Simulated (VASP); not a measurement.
A convergence study with VASP on SnSe$_{2}$ (atoms displaced from the space group 164 structure): one setting is varied, all else stays as given below, so the limit is that of these other settings. The cell's lengths are 1 % over those of the tabulated start and one atom is moved, so it is off equilibrium.

```xyz
3
Lattice="1.9241 -3.3326 0.0000 1.9241 3.3326 0.0000 0.0000 0.0000 6.2014" Properties=species:S:1:pos:R:3 pbc="T T T"
Sn     0.0000     0.0000     0.0000
Se     1.9241     1.1109     1.5503
Se     1.9846    -1.1109     4.6510
```

Calculation: PBE GGA, VASP's PBE PAW potentials (set 64) (plane waves; VASP 6.6.1). The tightest run used: 1000 eV cut-off, 8×8×4 Γ-centred mesh, Gaussian smearing of 0.050 eV, potentials Sn_d Se.

```
setting      E (eV/atom)  pressure (GPa)  largest force (eV/Å)  plane waves
-----------  -----------  --------------  --------------------  -----------
ENCUT = 150      -2.6884          -81.59                 0.459          342
ENCUT = 200      -3.8946           -4.01                 0.543          537
ENCUT = 250      -3.9355            2.96                 0.521          726
```

Question: These are the cheaper rows. Estimate the results at ENCUT = 1000, and how far the last row shown lies from them.

Answer: 
```json
[
 {"quantity": "E (eV/atom)", "tightest run": "-3.9371", "last row shown is off by": "0.0016"},
 {"quantity": "pressure (GPa)", "tightest run": "3.14", "last row shown is off by": "-0.18"},
 {"quantity": "largest force (eV/Å)", "tightest run": "0.518", "last row shown is off by": "0.004"}
]
```

Left out are rungs that failed or repeat a setting and relaxations that didn't move; long series are thinned to 24 rows.

The compound is SnSe2 in the 1T layered structure. The cell was not relaxed at this level, it is distorted from the ideal structure.
